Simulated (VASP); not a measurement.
# BaH2 (Amm2) in VASP: further runs

The runs below take BaH2 through single point, relaxation of cell and atoms, with PBEsol.

All numbers are computed with VASP 6.6.1; they aren't measurements. Logs are shortened: lines on timing, memory, paths and dates and some standing lists are left out, and cuts for length are marked.

## Step 1: The cell of the first run

The structure is orthorhombic, space group Amm2 (No. 38). Conventional cell: a = 4.523 Å, b = 7.142 Å, c = 7.562 Å, α = 90.00°, β = 90.00°, γ = 90.00°. Ba (site symmetry mm2) has 8 H at 2.48 to 2.91 Å within 3.3 Å. Within 3.2 Å of Ba (site symmetry mm2) lie 6 H at 2.44 to 2.71 Å. Within 3.3 Å of H (site symmetry m) lie 5 H at 2.49 to 3.27 Å and 4 Ba at 2.60 to 2.91 Å. H (site symmetry mm2) has 5 H at 2.53 to 3.27 Å and 3 Ba at 2.59 to 2.73 Å within 3.3 Å. H (site symmetry mm2) has 3 Ba at 2.44 to 2.48 Å and 5 H at 2.53 to 3.05 Å within 3.2 Å.

## Step 2: Single point, PBEsol

INCAR reads:

```
SYSTEM = BaH2
PREC = Accurate ; ENCUT = 520
EDIFF = 1E-6 ; ISMEAR = 0
SIGMA = 0.01 ; LREAL = .FALSE.
LASPH = .TRUE. ; NELM = 100
ALGO = Normal ; ISIF = 2
LWAVE = .FALSE. ; LCHARG = .TRUE.
GGA = PS ; LELF = .TRUE.
LVHAR = .TRUE. ; NBANDS = 21
```

KPOINTS reads:

```
regular mesh
0
G
  4 4 6
  0 0 0
```

POSCAR reads:

```
BaH2
1.0
    5.1985476150     -0.1486028435      0.0000000000
   -0.1486028435      5.1985476150      0.0000000000
    0.0000000000      0.0000000000      4.5227182479
Ba H
2 4
Direct
    0.0497612354     -0.0497612354      0.0000000000
    0.5059099682      0.4940900318      0.5000000000
    0.2241130263      0.4279010725      0.0000000000
    0.5720989275      0.7758869737      0.0000000000
    0.8484676164      0.1515323836      0.5000000000
    0.1833919624      0.8166080376      0.5000000000
```

Potentials or basis: VASP PAW PBE potentials, release 64 (Ba_sv, H).

On the command line:

```
> cat potpaw_PBE.64/Ba_sv/POTCAR potpaw_PBE.64/H/POTCAR > POTCAR
> mpirun -np 1 vasp_std > vasp.out
```

OUTCAR:

```text
SYSTEM = BaH2
   PREC = Accurate
   ENCUT = 520
   EDIFF = 1E-6
   ISMEAR = 0
   LREAL = .FALSE.
   LASPH = .TRUE.
   NELM = 100
   ISIF = 2
   GGA = PS

 ion  position               nearest neighbor table
   1  0.050  0.950  0.000-   6 2.48   6 2.48   3 2.60   4 2.60   5 2.73   5 2.73   2 4.12   2 4.12
                             2 4.24   2 4.24   2 4.24   2 4.24   2 4.69   2 4.69
   2  0.506  0.494  0.500-   6 2.44   5 2.59   3 2.71   4 2.71   3 2.71   4 2.71   1 4.12   1 4.12
                             1 4.24   1 4.24   1 4.24   1 4.24   1 4.69   1 4.69
   3  0.224  0.428  0.000-   1 2.60   2 2.71   2 2.71
   4  0.572  0.776  0.000-   1 2.60   2 2.71   2 2.71
   5  0.848  0.152  0.500-   2 2.59   1 2.73   1 2.73
   6  0.183  0.817  0.500-   2 2.44   1 2.48   1 2.48

  LATTYP: Found a base centered orthorhombic cell.
 ALAT       =     7.1417003851
 B/A-ratio  =     1.0588532549
 C/A-ratio  =     0.6332831124

  Lattice vectors:

 A1 = (   5.1985476150,  -0.1486028435,   0.0000000000)
 A2 = (  -0.1486028435,   5.1985476150,   0.0000000000)
 A3 = (   0.0000000000,   0.0000000000,   4.5227182479)

Analysis of symmetry for initial positions (statically):
=====================================================================
 Subroutine PRICEL returns:
 Original cell was already a primitive cell.

 Routine SETGRP: Setting up the symmetry group for a
 base centered orthorhombic supercell.

 Subroutine GETGRP returns: Found  4 space group operations
 (whereof  4 operations were pure point group operations)
 out of a pool of  8 trial point group operations.

The static configuration has the point symmetry C_2v.

Analysis of symmetry for dynamics (positions and initial velocities):
=====================================================================
 Subroutine PRICEL returns:
 Original cell was already a primitive cell.

 Routine SETGRP: Setting up the symmetry group for a
 base centered orthorhombic supercell.

 Subroutine GETGRP returns: Found  4 space group operations
 (whereof  4 operations were pure point group operations)
 out of a pool of  8 trial point group operations.

The dynamic configuration has the point symmetry C_2v.

 Subroutine INISYM returns: Found  4 space group operations
 (whereof  4 operations are pure point group operations),
 and found     1 'primitive' translations

----------------------------------------------------------------------------------------

                                     Primitive cell

  volume of cell :     122.1261

  direct lattice vectors                    reciprocal lattice vectors
     5.198547615 -0.148602843  0.000000000     0.192518732  0.005503235  0.000000000
    -0.148602843  5.198547615  0.000000000     0.005503235  0.192518732  0.000000000
     0.000000000  0.000000000  4.522718248     0.000000000  0.000000000  0.221105969

  length of vectors
     5.200671121  5.200671121  4.522718248     0.192597372  0.192597372  0.221105969

  position of ions in fractional coordinates (direct lattice)
     0.049761235  0.950238765  0.000000000
     0.505909968  0.494090032  0.500000000
     0.224113026  0.427901072  0.000000000
     0.572098928  0.775886974  0.000000000
     0.848467616  0.151532384  0.500000000
     0.183391962  0.816608038  0.500000000

  ion indices of the primitive-cell ions
   primitive index   ion index
                 1           1
                 2           2
                 3           3
                 4           4
                 5           5
                 6           6

----------------------------------------------------------------------------------------

 KPOINTS: regular mesh

Automatic generation of k-mesh.
 Grid dimensions read from file:
 generate k-points for:    4    4    6

 Generating k-lattice:

  Cartesian coordinates                     Fractional coordinates (reciprocal lattice)
     0.048129683  0.001375809  0.000000000     0.250000000  0.000000000  0.000000000
     0.001375809  0.048129683  0.000000000     0.000000000  0.250000000  0.000000000
     0.000000000  0.000000000  0.036850995     0.000000000  0.000000000  0.166666667

  Length of vectors
     0.048149343  0.048149343  0.036850995

  Shift w.r.t. Gamma in fractional coordinates (k-lattice)
     0.000000000  0.000000000  0.000000000

 Subroutine IBZKPT returns following result:
 ===========================================

 Found     28 irreducible k-points:

 Following reciprocal coordinates:
            Coordinates               Weight
  0.000000  0.000000  0.000000      1.000000
  0.250000 -0.000000  0.000000      4.000000
  0.500000 -0.000000  0.000000      2.000000
  0.250000  0.250000  0.000000      2.000000
  0.500000  0.250000  0.000000      4.000000
 -0.250000  0.250000  0.000000      2.000000
[... 16 lines left out ...]
  0.250000 -0.000000  0.500000      4.000000
  0.500000 -0.000000  0.500000      2.000000
 [... further k-points ...]
   k-points           NKPTS =     28   k-points in BZ     NKDIM =     28   number of bands    NBANDS=     21
   number of dos      NEDOS =    301   number of ions     NIONS =      6
   total plane-waves  NPLWV =  57600
   dimension x,y,z NGX =    40 NGY =   40 NGZ =   36
   dimension x,y,z NGXF=    80 NGYF=   80 NGZF=   72
   ions per type =               2   4
   NGX,Y,Z   is equivalent  to a cutoff of  12.79, 12.79, 13.23 a.u.
   NGXF,Y,Z  is equivalent  to a cutoff of  25.57, 25.57, 26.47 a.u.
 SYSTEM =  BaH2
   PREC   = accura    normal or accurate (medium, high low for compatibility)
   ISTART =      0    job   : 0-new  1-cont  2-samecut
   ICHARG =      2    charge: 1-file 2-atom 10-const
   ISPIN  =      1    spin polarized calculation?
   LNONCOLLINEAR =      F non collinear calculations
   LSORBIT =      F    spin-orbit coupling
   LASPH  =      T    aspherical Exc in radial PAW
   ENCUT  =  520.0 eV  38.22 Ry    6.18 a.u.   9.67  9.67  8.41*2*pi/ulx,y,z
   NELM   =    100;   NELMIN=  2; NELMDL= -5     # of ELM steps
   EDIFF  = 0.1E-05   stopping-criterion for ELM
   LREAL  =      F    real-space projection
   EDIFFG = 0.1E-04   stopping-criterion for IOM
   NSW    =      0    number of steps for IOM
   IBRION =     -1    ionic relax: 0-MD 1-quasi-New 2-CG
   NFREE  =      0    steps in history (QN), initial steepest desc. (CG)
   ISIF   =      2    stress and relaxation
   ISYM   =      2    0-nonsym 1-usesym 2-fastsym
   POTIM  = 0.5000    time-step for ionic-motion
   TEBEG  =    0.0;   TEEND  =   0.0 temperature during run
   PSTRESS=    0.0 pullay stress
   NELECT =      24.0000    total number of electrons
   NUPDOWN=      -1.0000    fix difference up-down
   EMIN   =  10.00;   EMAX   =-10.00  energy-range for DOS
   EFERMI =   0.00;   METHOD = LEGACY
   ISMEAR =     0;   SIGMA  =   0.01  broadening in eV -4-tet -1-fermi 0-gaus
   EFERMI_NEDOS =   21; number of points for ismear=-14 and -15
   IALGO  =     38    algorithm
   IMIX   =      4    mixing-type and parameters
     AMIX     =   0.40;   BMIX     =  1.00
     AMIX_MAG =   1.60;   BMIX_MAG =  1.00
  volume/ion in A,a.u.               =      20.35       137.36
  Fermi-wavevector in a.u.,A,eV,Ry     =   0.951793  1.798627 12.325646  0.905909
  Thomas-Fermi vector in A             =   2.080296
   LORBIT       =      0    0 simple, 1 ext, 2 COOP (PROOUT), +10 PAW based schemes
   GGA     = PS    functional components
   LHFCALC =     F    Hartree Fock is set to
   AEXX    =    0.0000 exact exchange contribution
   IVDW    =     0    specifies the selected vdW correction
   LEPSILON=     F    determine dielectric tensor
   LRPA    =     F    only Hartree local field effects (RPA)
 non-spin polarized calculation
 Gauss-broadening in eV      SIGMA  =   0.01
  energy-cutoff  :      520.00
  volume of cell :      122.13
 maximum number of plane-waves:      3312
 NGX is ok and might be reduce to    40
   NGX = 19   NGY = 19   NGZ = 17

 number of electron      24.0000001 magnetization

 Free energy of the ion-electron system (eV)
  ---------------------------------------------------
  ext. energy  EPLUGINS =         0.00000000
  ---------------------------------------------------
  free energy    TOTEN  =       -19.46126336 eV

  energy without entropy =      -19.46126336  energy(sigma->0) =      -19.46126336

 E-fermi :   0.5880     XC(G=0):  -8.0323

 val. band max:        0.5095917911   @ k =   0.0000   0.0000   0.0000
 cond. band min:       1.7354610960   @ k =   0.5000  -0.0000   0.5000
 fundamental gap:      1.2258693049
 Fermi energy:         0.5879837956

 k-point     1 :       0.0000    0.0000    0.0000
  band No.  band energies     occupation
      1     -26.8361      2.00000
      2     -26.2278      2.00000
      3     -12.2468      2.00000
      4     -12.0666      2.00000
      5     -11.9424      2.00000
      6     -11.4862      2.00000
[... 13 lines left out ...]
     20       6.6582      0.00000
     21       6.8974      0.00000

 k-point     2 :       0.2500   -0.0000    0.0000
  band No.  band energies     occupation
      1     -26.8332      2.00000
      2     -26.2287      2.00000
      3     -12.2243      2.00000
      4     -12.0603      2.00000
      5     -11.9251      2.00000
      6     -11.5658      2.00000
[... 13 lines left out ...]
     20       6.3244      0.00000
     21       6.4036      0.00000

 k-point     3 :       0.5000   -0.0000    0.0000
  band No.  band energies     occupation
      1     -26.8303      2.00000
      2     -26.2298      2.00000
      3     -12.1980      2.00000
      4     -12.0496      2.00000
      5     -11.9069      2.00000
      6     -11.6568      2.00000
[... 13 lines left out ...]
     20       5.6137      0.00000
     21       6.6937      0.00000
[... 457 lines left out ...]
 k-point    23 :       0.2500   -0.0000    0.5000
  band No.  band energies     occupation
      1     -26.8170      2.00000
      2     -26.2152      2.00000
      3     -12.2808      2.00000
      4     -12.1977      2.00000
      5     -12.0213      2.00000
      6     -11.5587      2.00000
[... 13 lines left out ...]
     20       6.7919      0.00000
     21       6.8643      0.00000

 k-point    24 :       0.5000   -0.0000    0.5000
  band No.  band energies     occupation
      1     -26.8161      2.00000
      2     -26.2139      2.00000
      3     -12.3327      2.00000
      4     -12.2746      2.00000
      5     -12.0227      2.00000
      6     -11.5108      2.00000
[... 13 lines left out ...]
     20       6.6499      0.00000
     21       7.0695      0.00000

 [... further k-points ...]
[... 5 lines left out ...]
  --------------------------------------------------------------------------------------
  -------------------------------------------------------------------------------------
  Total        0.3220221      0.3220221      0.4399996     -0.1273947      0.0000000      0.0000000
  in kB        4.2246202      4.2246202      5.7723718     -1.6712954      0.0000000      0.0000000
  external PRESSURE =       4.7405374 kB  Pullay stress =       0.0000000 kB

 VOLUME and BASIS-vectors are now :
 -----------------------------------------------------------------------------
  energy-cutoff  :      520.00
  volume of cell :      122.13
      direct lattice vectors                 reciprocal lattice vectors
     5.198547615 -0.148602843  0.000000000     0.192518732  0.005503235  0.000000000
    -0.148602843  5.198547615  0.000000000     0.005503235  0.192518732  0.000000000
     0.000000000  0.000000000  4.522718248     0.000000000  0.000000000  0.221105969

 POSITION                                       TOTAL-FORCE (eV/Angst)
 -----------------------------------------------------------------------------------
      0.11748      4.93247      0.00000        -0.012832      0.012832      0.000000
      2.55657      2.49337      2.26136         0.039675     -0.039675      0.000000
      1.10147      2.19116      0.00000        -0.012052      0.004011      0.000000
      2.85878      3.94847      0.00000        -0.004011      0.012052      0.000000
      4.38828      0.66166      2.26136         0.002898     -0.002898      0.000000
      0.83202      4.21792      2.26136        -0.013678      0.013678      0.000000
 -----------------------------------------------------------------------------------
    total drift:                               -0.000045      0.000045      0.000000

  FREE ENERGIE OF THE ION-ELECTRON SYSTEM (eV)
  ---------------------------------------------------
  free  energy   TOTEN  =       -19.4612633598 eV

  energy  without entropy=      -19.4612633598  energy(sigma->0) =      -19.46126336
```

Run time: 30 s. Hardware: 1 thread of Intel Xeon 6975P-C (Granite Rapids), shared host; peak memory 0.25 GiB.

What came out:

* Free energy: -19.4613 eV
* Pressure: 0.5 GPa
* Largest force: 0.056 eV/Å
* Band gap on the k mesh: 1.23 eV, indirect (least direct gap 2.03 eV)

Forces on the atoms (eV/Å):
```
Ba  -0.013  0.013  0.000
Ba   0.040 -0.040  0.000
H   -0.012  0.004  0.000
H   -0.004  0.012  0.000
H    0.003 -0.003  0.000
H   -0.014  0.014  0.000
```

Caveat: the PAW data sets were made with another functional, which shifts forces and pressure a little; spin-orbit coupling is left out, which moves the levels of the heavy elements.

## Step 3: Relaxation of cell and atoms, PBEsol

This run uses another cell than the first one, of 24.11 Å³/atom, 1.185 times its volume.

INCAR reads:

```
SYSTEM = BaH2
PREC     = Accurate       ! precision mode
ENCUT    = 600            ! plane-wave cutoff, eV
EDIFF    = 1E-7           ! SCF threshold, eV
ISMEAR   = 0              ! smearing method
SIGMA    = 0.01           ! smearing width, eV
LREAL    = .FALSE.        ! projectors in reciprocal space
LASPH    = .TRUE.         ! aspherical terms in the spheres
NELM     = 80             ! most SCF steps
ALGO     = Normal         ! electronic algorithm
ISIF     = 3              ! what is computed and relaxed
LWAVE    = .FALSE.        ! write WAVECAR
LCHARG   = .FALSE.        ! write CHGCAR
GGA      = PS             ! functional
IBRION   = 2              ! ionic algorithm
NSW      = 100            ! ionic steps
EDIFFG   = -0.002         ! ionic threshold
```

KPOINTS reads:

```
Automatic mesh
0
G
  4 4 6
  0 0 0
```

POSCAR reads:

```
BaH2
1.0
    5.7680838201      0.0000000000      0.0000000000
    0.0000000000      5.7680838201      0.0000000000
    0.0000000000      0.0000000000      4.3488321063
Ba H
2 4
Direct
    0.0021622059     -0.0021622059      0.0000000000
    0.4986974491      0.5013025509      0.5000000000
    0.2634864710      0.3738170631      0.0000000000
    0.6261829369      0.7365135290      0.0000000000
    0.8152586036      0.1847413964      0.5000000000
    0.1779550696      0.8220449304      0.5000000000
```

Potentials or basis: VASP PAW PBE potentials, release 64 (Ba_sv, H).

On the command line:

```
> cat potpaw_PBE.64/Ba_sv/POTCAR potpaw_PBE.64/H/POTCAR > POTCAR
> mpirun -np 1 vasp_std > vasp.out
```

It took 12 min on 1 thread of Intel Xeon 6975P-C (Granite Rapids), shared host; peak memory 0.35 GiB.

Results (log left out):

| Property | Result |
| --- | --- |
| Free energy | -19.4666 eV |
| Relaxed volume | 20.81 Å³/atom |
| Relaxed cell | a = 5.247 Å, b = 5.247 Å, c = 4.542 Å, α = 90.00°, β = 90.00°, γ = 93.08° |
| Space group after relaxing (to 0.05 Å) | Amm2 (No. 38) |
| Energy gained by relaxing | 22.2 meV/atom |
| Ionic steps | 34 |
| Pressure after relaxing | 0.0 GPa |
| Band gap on the k mesh | 1.28 eV, indirect (least direct gap 2.07 eV) |

The path:
| step | energy change (eV) | largest force (eV/Å) | pressure (GPa) | volume (Å³) |
| --- | --- | --- | --- | --- |
| 1 | 0.0000 | 0.2535 | -0.33 | 144.69 |
| 2 | -0.0080 | 0.2218 | -0.19 | 143.64 |
| 3 | -0.0189 | 0.1346 | 0.29 | 140.52 |
| 4 | -0.0249 | 0.1001 | 0.07 | 141.10 |
| 5 | -0.0282 | 0.1046 | -0.24 | 141.97 |
| 6 | -0.0338 | 0.0961 | -0.21 | 140.98 |
| 7 | -0.0470 | 0.1179 | -0.12 | 138.02 |
| 8 | -0.0543 | 0.3392 | 0.10 | 132.11 |
| 9 | -0.0553 | 0.2708 | 0.02 | 133.89 |
| 10 | -0.0590 | 0.2718 | 0.01 | 133.35 |
| 11 | -0.0694 | 0.2738 | -0.01 | 131.73 |
| 12 | -0.0836 | 0.2738 | 0.00 | 128.46 |
| 13 | -0.0408 | 0.6089 | 0.47 | 121.84 |
| 14 | -0.0846 | 0.2663 | 0.04 | 127.79 |
| 15 | -0.0958 | 0.2201 | -0.03 | 127.53 |
| 16 | -0.1162 | 0.0793 | -0.21 | 126.76 |
| 17 | -0.1012 | 0.2461 | -0.42 | 125.16 |
| 18 | -0.1193 | 0.1198 | -0.29 | 126.28 |
| 19 | -0.1272 | 0.1130 | 0.02 | 124.60 |
| 20 | -0.1284 | 0.1093 | 0.21 | 123.64 |
| 21 | -0.1313 | 0.0366 | 0.05 | 124.20 |
| 22 | -0.1320 | 0.0508 | -0.06 | 124.59 |
| 23 | -0.1327 | 0.0156 | 0.03 | 124.44 |
| 24 | -0.1327 | 0.0159 | 0.03 | 124.45 |
| 25 | -0.1329 | 0.0110 | 0.01 | 124.60 |
| 26 | -0.1329 | 0.0067 | -0.01 | 124.76 |
| 27 | -0.1329 | 0.0086 | -0.01 | 124.78 |
| 28 | -0.1330 | 0.0046 | 0.00 | 124.75 |
| 29 | -0.1330 | 0.0038 | 0.01 | 124.74 |
| 30 | -0.1330 | 0.0027 | 0.00 | 124.79 |
| 31 | -0.1330 | 0.0032 | 0.00 | 124.81 |
| 32 | -0.1330 | 0.0024 | 0.00 | 124.82 |
| 33 | -0.1330 | 0.0028 | 0.01 | 124.82 |
| 34 | -0.1330 | 0.0011 | 0.00 | 124.86 |

Final structure:
```
CELL_PARAMETERS angstrom
5.24523 -0.14118 0.00000
-0.14118 5.24523 0.00000
0.00000 0.00000 4.54152
ATOMIC_POSITIONS crystal
Ba 0.04882 0.95118 0.00000
Ba 0.50576 0.49424 0.50000
H 0.22486 0.42597 0.00000
H 0.57403 0.77514 0.00000
H 0.84709 0.15291 0.50000
H 0.18318 0.81682 0.50000
```

Levels at points of the mesh, in eV from the valence-band top:
```csv
k point,band 10,band 11,band 12,band 13,band 14,band 15
"(0.00, 0.00, 0.00)",-2.50,-1.47,0.00,2.46,2.62,3.50
"(0.50, 0.00, 0.00)",-2.34,-1.65,-0.76,2.25,2.64,3.70
"(0.50, 0.50, 0.00)",-2.63,-0.72,-0.56,2.71,2.77,2.95
"(0.00, 0.00, 0.50)",-1.89,-1.61,-0.92,2.14,2.54,3.10
"(0.50, 0.00, 0.50)",-2.03,-1.53,-0.79,1.28,2.06,4.38
"(0.50, 0.50, 0.50)",-1.41,-1.39,-1.30,1.93,1.98,4.03
```

Caveat: the PAW data sets were made with another functional, which shifts forces and pressure a little; spin-orbit coupling is left out, which moves the levels of the heavy elements. A k mesh can miss the band edges.
